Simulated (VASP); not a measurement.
Calculation: PBE GGA, VASP's PBE PAW potentials (set 64) (plane waves; VASP).

A VASP calculation is set up with these files.

### KPOINTS
```
Automatic mesh
0
G
  12 12 12
0 0 0
```

INCAR:
```
ISIF = 2
SIGMA = 0.1   # width (eV)
PREC = Accurate
GGA = PE
LREAL = .False.
ENCUT = 350
LASPH = .True.
LMAXMIX = 4   # l cut-off of mixed one-centre charges
LCHARG = .False.
NELM = 100   # most electronic steps
SYSTEM = MoSi2
ALGO = Normal
ISMEAR = 1
LWAVE = .False.
EDIFF = 1E-6   # SCF stop (eV)
```

POSCAR:
```
MoSi2
1
   -1.6420560000     1.6341610000     3.9842860000
    1.6420560000    -1.6341610000     3.9842860000
    1.6420560000     1.6341610000    -3.9842860000
Si Mo
2 1
Direct
  0.6650000000   0.6650000000   0.0000000000
  0.3350000000   0.3350000000   0.0000000000
 -0.0000000000   0.0089420000   0.0089420000
```

POTCAR, in this order: Si Mo_sv (PBE.64 set). Program: vasp_std.

The run wrote:

OSZICAR:
```
       N       E                     dE             d eps       ncg     rms          rms(c)
DAV:   1     0.805254147433E+02    0.80525E+02   -0.93107E+03  8920   0.102E+03
DAV:   2    -0.223031178106E+02   -0.10283E+03   -0.10148E+03 10661   0.270E+02
DAV:   3    -0.241508018229E+02   -0.18477E+01   -0.18257E+01 11081   0.330E+01
DAV:   4    -0.241595627812E+02   -0.87610E-02   -0.87551E-02  9961   0.261E+00
DAV:   5    -0.241596359613E+02   -0.73180E-04   -0.73172E-04 11193   0.212E-01    0.185E+01
DAV:   6    -0.233957730996E+02    0.76386E+00   -0.88352E+00  9751   0.194E+01    0.401E+00
DAV:   7    -0.232301672499E+02    0.16561E+00   -0.14531E+00  9509   0.747E+00    0.382E+00
DAV:   8    -0.231937566093E+02    0.36411E-01   -0.13049E-01 10087   0.290E+00    0.448E-01
DAV:   9    -0.231929311915E+02    0.82542E-03   -0.25378E-03 10360   0.425E-01    0.263E-01
DAV:  10    -0.231928948759E+02    0.36316E-04   -0.89635E-04 10192   0.275E-01    0.600E-02
DAV:  11    -0.231928738878E+02    0.20988E-04   -0.38860E-04  9821   0.151E-01    0.451E-02
DAV:  12    -0.231928661285E+02    0.77593E-05   -0.34419E-05  9693   0.416E-02    0.127E-02
DAV:  13    -0.231928655386E+02    0.58991E-06   -0.24698E-06  7511   0.936E-03
   1 F= -.23192866E+02 E0= -.23192678E+02  d E =-.563673E-03
```

### OUTCAR
```
------------------------ aborting loop because EDIFF is reached ----------------------------------------
  FORCE on cell =-STRESS in cart. coord.  units (eV):
  Direction    XX          YY          ZZ          XY          YZ          ZX
  --------------------------------------------------------------------------------------
  Total       -2.7615137     -2.4182889     -2.3444449      0.0000000      0.0000000      0.0000000
  in kB     -103.4580959    -90.5994295    -87.8329162      0.0000000      0.0000000      0.0000000
  external PRESSURE =     -93.9634805 kB  Pullay stress =       0.0000000 kB
  volume of cell :       42.77
      direct lattice vectors                 reciprocal lattice vectors
    -1.642056000  1.634161000  3.984286000     0.000000000  0.305967405  0.125492999
     1.642056000 -1.634161000  3.984286000     0.304496314  0.000000000  0.125492999
     1.642056000  1.634161000 -3.984286000     0.304496314  0.305967405  0.000000000
 POSITION                                       TOTAL-FORCE (eV/Angst)
 -----------------------------------------------------------------------------------
      0.00000      0.00000      5.29910         0.108093      0.000000     -0.104421
      0.00000      0.00000      2.66947         0.108093     -0.000000      0.104421
      0.02937      0.00000      0.00000        -0.216186      0.000000     -0.000000
 -----------------------------------------------------------------------------------
    total drift:                                0.000003     -0.000000     -0.000000
  FREE ENERGIE OF THE ION-ELECTRON SYSTEM (eV)
  ---------------------------------------------------
  free  energy   TOTEN  =       -23.1928655386 eV

  energy  without entropy=      -23.1923018658  energy(sigma->0) =      -23.19267765
```
(Selected blocks of OUTCAR.)

The compound is MoSi2 in a deliberately distorted MoSi2 type structure: the Mo atom is shifted off its symmetric site and the tetragonal cell is strained to an orthorhombic one (space group Imm2), so the forces don't vanish and the stresses along x and y differ. The cell was not relaxed at this level. The run is one of a series of settings (ENCUT = 350 against the base run), some of them coarse on purpose.
